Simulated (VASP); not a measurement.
All values below come from PBEsol GGA, VASP's PBE PAW potentials (set 64) (plane waves; VASP).

A VASP calculation is set up with these files.

### KPOINTS
```
K-points
0
Gamma
 6 6 6
0 0 0
```

### POSCAR
```
ZrPbO3
1
    4.1190012786     0.0000000000     0.0000000000
    0.0000000000     2.9329962314     2.9992170296
    0.0000000000    -2.9329962314     2.9992170296
Zr Pb O
1 1 3
Direct
  0.5000000000   0.5173828722   0.5173828722
  0.0000000000   1.0000510369   1.0000510369
  0.5000000000   0.0237039776   0.5335721775
  0.5000000000   0.5335721775   0.0237039776
  0.0000000000   0.5322799357   0.5322799357
```

INCAR:
```
ALGO  =  Normal
DIPOL  =  0.123 0.137 0.151
EDIFF  =  1E-7
ENCUT  =  520
GGA  =  PS
ISIF  =  2
ISMEAR  =  0
LASPH  =  .TRUE.
LCALCPOL  =  .TRUE.
LCHARG  =  .FALSE.
LMAXMIX  =  4
LREAL  =  .FALSE.
LWAVE  =  .FALSE.
NELM  =  100
PREC  =  Accurate
SIGMA  =  0.01
SYSTEM  =  ZrPbO3
```

POTCAR, in this order: Zr_sv Pb_d O (PBE.64 set). Program: vasp_std.

Output

**OSZICAR**
```
       N       E                     dE             d eps       ncg     rms          rms(c)
DAV:   1     0.548424446941E+03    0.54842E+03   -0.23175E+04  2704   0.190E+03
DAV:   2     0.138163219007E+02   -0.53461E+03   -0.52125E+03  3128   0.525E+02
DAV:   3    -0.449703023898E+02   -0.58787E+02   -0.56822E+02  3662   0.177E+02
DAV:   4    -0.487313616269E+02   -0.37611E+01   -0.37560E+01  4556   0.370E+01
DAV:   5    -0.488465701227E+02   -0.11521E+00   -0.11518E+00  3690   0.528E+00    0.311E+01
DAV:   6    -0.413530127075E+02    0.74936E+01   -0.48376E+01  3540   0.451E+01    0.138E+01
DAV:   7    -0.411820440361E+02    0.17097E+00   -0.37785E+00  3530   0.120E+01    0.853E+00
DAV:   8    -0.411144325399E+02    0.67611E-01   -0.43656E-01  4138   0.616E+00    0.762E-01
DAV:   9    -0.411084184198E+02    0.60141E-02   -0.93263E-02  3984   0.222E+00    0.365E-01
DAV:  10    -0.411088208416E+02   -0.40242E-03   -0.84416E-03  3936   0.931E-01    0.217E-01
DAV:  11    -0.411088979991E+02   -0.77157E-04   -0.20261E-03  3972   0.408E-01    0.422E-02
DAV:  12    -0.411088792944E+02    0.18705E-04   -0.22669E-04  3794   0.162E-01    0.186E-02
DAV:  13    -0.411088784567E+02    0.83771E-06   -0.23228E-05  3932   0.389E-02    0.122E-02
DAV:  14    -0.411088788062E+02   -0.34956E-06   -0.40020E-06  3878   0.221E-02    0.483E-03
DAV:  15    -0.411088785909E+02    0.21530E-06   -0.51121E-07  3112   0.759E-03    0.143E-03
DAV:  16    -0.411088784489E+02    0.14204E-06   -0.14160E-07  1970   0.382E-03    0.217E-04
DAV:  17    -0.411088784589E+02   -0.10003E-07   -0.42368E-08  1636   0.202E-03
   1 F= -.41108878E+02 E0= -.41108878E+02  d E =-.322524E-37
```

**OUTCAR**
```
------------------------ aborting loop because EDIFF is reached ----------------------------------------
  FORCE on cell =-STRESS in cart. coord.  units (eV):
  Direction    XX          YY          ZZ          XY          YZ          ZX
  --------------------------------------------------------------------------------------
  Total       -0.1805182     -1.2021874     -2.4513353      0.0000000      0.0000000      0.0000000
  in kB       -3.9910793    -26.5791716    -54.1965928      0.0000000      0.0000000      0.0000000
  external PRESSURE =     -28.2556146 kB  Pullay stress =       0.0000000 kB
  volume of cell :       72.47
      direct lattice vectors                 reciprocal lattice vectors
     4.119001279  0.000000000  0.000000000     0.242777298  0.000000000  0.000000000
     0.000000000  2.932996231  2.999217030     0.000000000  0.170474137  0.166710176
     0.000000000 -2.932996231  2.999217030     0.000000000 -0.170474137  0.166710176
 POSITION                                       TOTAL-FORCE (eV/Angst)
 -----------------------------------------------------------------------------------
      2.05950      0.00000      3.10349         0.000000      0.000000     -0.052078
      0.00000      0.00000      0.00031         0.000000      0.000000     -0.402287
      2.05950     -1.49544      1.67139         0.000000     -0.084369      0.113562
      2.05950      1.49544      1.67139         0.000000      0.084369      0.113562
      0.00000      0.00000      3.19285         0.000000      0.000000      0.227241
 -----------------------------------------------------------------------------------
    total drift:                                0.000000      0.000000      0.000183
  FREE ENERGIE OF THE ION-ELECTRON SYSTEM (eV)
  ---------------------------------------------------
  free  energy   TOTEN  =       -41.1088784589 eV

  energy  without entropy=      -41.1088784589  energy(sigma->0) =      -41.10887846

            Ionic dipole moment: p[ion]=(    27.13598     1.80673    38.45383 ) |e| Angst

 Total electronic dipole moment: p[elc]=(    -0.00000    -0.00000    -5.51175 ) |e| Angst
```
(Selected blocks of OUTCAR.)

The structure comes from a computed database's ZrPbO3 entry (Amm2); how it stands against other phases isn't given here. It was relaxed first, which changed the volume by -5 %. The atoms were then moved part of the way towards the centrosymmetric arrangement, so this is a point on a polarization path and not a relaxed structure: forces remain on the atoms, and the dipole moments aren't those of the relaxed polar phase.
